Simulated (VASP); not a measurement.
# BaLiCl3 (Pm-3m) in VASP: vibrations by perturbation theory with LDA

Aim: the vibrations by perturbation theory of BaLiCl3 with LDA.

Everything below comes from runs of VASP 6.6.1. Logs are shortened: lines on timing, memory, paths and dates and some standing lists are left out, and cuts for length are marked.

**1. The cell of the first run**

It takes space group Pm-3m (No. 221, cubic). The conventional cell has a = 4.710 Å, b = 4.710 Å, c = 4.710 Å, α = 90.00°, β = 90.00°, γ = 90.00°. Ba (site symmetry m-3m) has 12 Cl at 3.33 Å and 8 Li at 4.08 Å within 4.4 Å. Within 3.1 Å of Li (site symmetry m-3m) lie 6 Cl at 2.36 Å. Cl (site symmetry 4/mmm) has 2 Li at 2.36 Å within 3.1 Å.

**2. Vibrations by perturbation theory, LDA**

INCAR

```
SYSTEM = BaLiCl3
PREC = Accurate
ENCUT = 520
EDIFF = 1E-8
ISMEAR = 0
SIGMA = 0.01
LREAL = .False.
LASPH = .True.
NELM = 80
ALGO = Normal
ISIF = 2
LWAVE = .False.
LCHARG = .False.
NBANDS = 25
IBRION = 8
NSW = 1
```

KPOINTS

```
Automatic mesh
0
Gamma
  4 4 4
  0 0 0
```

POSCAR

```
BaLiCl3
1.0
    4.7104026561      0.0000000000      0.0000000000
    0.0000000000      4.7104026561      0.0000000000
    0.0000000000      0.0000000000      4.7104026561
Ba Li Cl
1 1 3
Direct
    0.0000000000      0.0000000000      0.0000000000
    0.5000000000      0.5000000000      0.5000000000
    0.0000000000      0.5000000000      0.5000000000
    0.5000000000      0.5000000000      0.0000000000
    0.5000000000      0.0000000000      0.5000000000
```

Potentials or basis: VASP PAW LDA potentials, release 64 (Ba_sv, Li_sv, Cl).

Command:

```console
> cat potpaw_LDA.64/Ba_sv/POTCAR potpaw_LDA.64/Li_sv/POTCAR potpaw_LDA.64/Cl/POTCAR > POTCAR
> mpirun -np 1 vasp_std > vasp.out
```

OUTCAR:

```text
SYSTEM = BaLiCl3
   PREC = Accurate
   ENCUT = 520
   EDIFF = 1E-8
   ISMEAR = 0
   LREAL = .False.
   LASPH = .True.
   NELM = 80
   ISIF = 2
   IBRION = 8
   NSW = 1

 ion  position               nearest neighbor table
   1  0.000  0.000  0.000-   3 3.33   4 3.33   5 3.33   3 3.33   5 3.33   3 3.33   4 3.33   3 3.33
                             4 3.33   5 3.33   5 3.33   4 3.33
   2  0.500  0.500  0.500-   3 2.36   4 2.36   5 2.36   4 2.36   5 2.36   3 2.36
   3  0.000  0.500  0.500-   2 2.36   2 2.36   1 3.33   1 3.33   1 3.33   1 3.33
   4  0.500  0.500  0.000-   2 2.36   2 2.36   1 3.33   1 3.33   1 3.33   1 3.33
   5  0.500  0.000  0.500-   2 2.36   2 2.36   1 3.33   1 3.33   1 3.33   1 3.33

  LATTYP: Found a simple cubic cell.
 ALAT       =     4.7104026561

  Lattice vectors:

 A1 = (   4.7104026561,   0.0000000000,   0.0000000000)
 A2 = (   0.0000000000,   4.7104026561,   0.0000000000)
 A3 = (   0.0000000000,   0.0000000000,   4.7104026561)

Analysis of symmetry for initial positions (statically):
=====================================================================
 Subroutine PRICEL returns:
 Original cell was already a primitive cell.

 Routine SETGRP: Setting up the symmetry group for a
 simple cubic supercell.

 Subroutine GETGRP returns: Found 48 space group operations
 (whereof 48 operations were pure point group operations)
 out of a pool of 48 trial point group operations.

The static configuration has the point symmetry O_h .

Analysis of symmetry for dynamics (positions and initial velocities):
[... 485 lines left out ...]
  ---------------------------------------------------
  free energy    TOTEN  =        -0.19895542 eV

  energy without entropy =       -0.19895542

------------------------ aborting loop because EDIFF is reached ----------------------------------------

 INTERNAL STRAIN TENSOR  FOR ION    3  DIRECTION 2   (eV/Angst):
 -----------------------------------------------------------------------------
    -0.00796  0.00000  0.00000
     0.00000  0.01007  0.00000
     0.00000  0.00000 -0.00384

 INTERNAL STRAIN TENSOR FOR ION    5 for displacements in x,y,z  (eV/Angst):
          X           Y           Z          XY          YZ          ZX
  --------------------------------------------------------------------------------
  x     0.00000     0.00000     0.00000     0.00000     0.00000     0.00000
  y     0.00000     0.00000     0.00000     0.00000     0.00000     0.00000
  z     0.00000     0.00000     0.00000     0.00000     0.00000     0.00000

 SECOND DERIVATIVES (NOT SYMMETRIZED)
 ------------------------------------
               1X          1Y          1Z          2X          2Y          2Z          3X          3Y          3Z          4X          4Y          4Z          5X          5Y          5Z
  1X    -1.046318   -0.000000    0.000000    0.226470   -0.000000   -0.000000    0.064467    0.000000   -0.000000    0.377691   -0.000000   -0.000000    0.377691    0.000000    0.000000
  1Y    -0.000000   -1.046318    0.000000   -0.000000    0.226470    0.000000    0.000000    0.377691    0.000000   -0.000000    0.377691    0.000000    0.000000    0.064467    0.000000
  1Z    -0.000000   -0.000000   -1.046318    0.000000    0.000000    0.226470    0.000000   -0.000000    0.377691    0.000000    0.000000    0.064467   -0.000000    0.000000    0.377691
  2X     0.342240    0.000000    0.000000   -2.914490    0.000000    0.000000    2.549904    0.000000    0.000000    0.011173    0.000000    0.000000    0.011173    0.000000    0.000000
  2Y     0.000000    0.342240    0.000000    0.000000   -2.914490    0.000000    0.000000    0.011173    0.000000    0.000000    0.011173    0.000000    0.000000    2.549904    0.000000
  2Z     0.000000    0.000000    0.342240    0.000000    0.000000   -2.914490    0.000000    0.000000    0.011173    0.000000    0.000000    2.549904    0.000000    0.000000    0.011173
  3X     0.056708    0.000000    0.000000    2.559694   -0.000000    0.000000   -6.110691   -0.000000    0.000000    1.747144   -0.000000    0.000000    1.747144   -0.000000    0.000000
  3Y     0.000000    0.371474    0.000000    0.000000   -0.031191    0.000000    0.000000   -1.790092    0.000000    0.000000   -0.298486    0.000000    0.000000    1.748295    0.000000
  3Z     0.000000    0.000000    0.371474    0.000000    0.000000   -0.031191    0.000000    0.000000   -1.790092    0.000000    0.000000    1.748295    0.000000    0.000000   -0.298486
  4X     0.371474    0.000000    0.000000   -0.031191    0.000000    0.000000    1.748295    0.000000    0.000000   -1.790092    0.000000    0.000000   -0.298486    0.000000    0.000000
  4Y     0.000000    0.371474    0.000000    0.000000   -0.031191    0.000000    0.000000   -0.298486    0.000000    0.000000   -1.790092    0.000000    0.000000    1.748295    0.000000
  4Z    -0.000000   -0.000000    0.056708   -0.000000    0.000000    2.559694   -0.000000   -0.000000    1.747144    0.000000   -0.000000   -6.110691    0.000000    0.000000    1.747144
  5X     0.371474    0.000000    0.000000   -0.031191    0.000000    0.000000    1.748295    0.000000    0.000000   -0.298486    0.000000    0.000000   -1.790092    0.000000    0.000000
  5Y     0.000000    0.056708    0.000000   -0.000000    2.559694    0.000000    0.000000    1.747144    0.000000   -0.000000    1.747144    0.000000   -0.000000   -6.110691    0.000000
  5Z     0.000000    0.000000    0.371474    0.000000    0.000000   -0.031191    0.000000    0.000000   -0.298486    0.000000    0.000000    1.748295    0.000000    0.000000   -1.790092

 Eigenvectors and eigenvalues of the dynamical matrix
 ----------------------------------------------------

   1 f  =   11.046005 THz    69.404099 2PiTHz  368.455079 cm-1    45.682587 meV
             X         Y         Z           dx          dy          dz
      0.000000  0.000000  0.000000     0.002429   -0.016701    0.000000
      2.355201  2.355201  2.355201    -0.127668    0.877730   -0.000000
      0.000000  2.355201  2.355201     0.065567    0.051936    0.000000
      2.355201  2.355201  0.000000    -0.007554    0.051936    0.000000
      2.355201  0.000000  2.355201    -0.007554   -0.450776   -0.000000
[... 105 lines left out ...]
  15 f/i=    0.075114 THz     0.471955 2PiTHz    2.505531 cm-1     0.310646 meV
             X         Y         Z           dx          dy          dz
      0.000000  0.000000  0.000000    -0.061787   -0.026811   -0.749400
      2.355201  2.355201  2.355201    -0.012932   -0.005612   -0.156853
      0.000000  2.355201  2.355201    -0.029925   -0.013244   -0.370170
      2.355201  2.355201  0.000000    -0.030520   -0.013244   -0.362949
      2.355201  0.000000  2.355201    -0.030520   -0.012985   -0.370170

--------------------------------------------------------------------------------------------------------

 ELASTIC MODULI CONTR FROM IONIC RELAXATION (kBar)
 Direction    XX          YY          ZZ          XY          YZ          ZX
 --------------------------------------------------------------------------------
 XX           0.0000      0.0000      0.0000      0.0000      0.0000      0.0000
 YY           0.0000      0.0000      0.0000      0.0000      0.0000      0.0000
 ZZ           0.0000      0.0000      0.0000      0.0000      0.0000      0.0000
 XY           0.0000      0.0000      0.0000      0.0000      0.0000      0.0000
 YZ           0.0000      0.0000      0.0000      0.0000      0.0000      0.0000
 ZX           0.0000      0.0000      0.0000      0.0000      0.0000      0.0000
 --------------------------------------------------------------------------------
```

It took 12 min on 1 thread of AMD EPYC 7R43 (Zen 3), shared host; peak memory 0.3 GiB.

Results:

* Highest phonon frequency at Γ, LO-TO splitting left out: 368 cm⁻¹

Phonon frequencies in cm⁻¹ (negative: imaginary):
```tsv
q point	frequencies
(0.000, 0.000, 0.000)	-3 -3 -3 69 69 69 107 107 107 194 194 194 368 368 368
```

Caveat: spin-orbit coupling is left out, which moves the levels of the heavy elements.
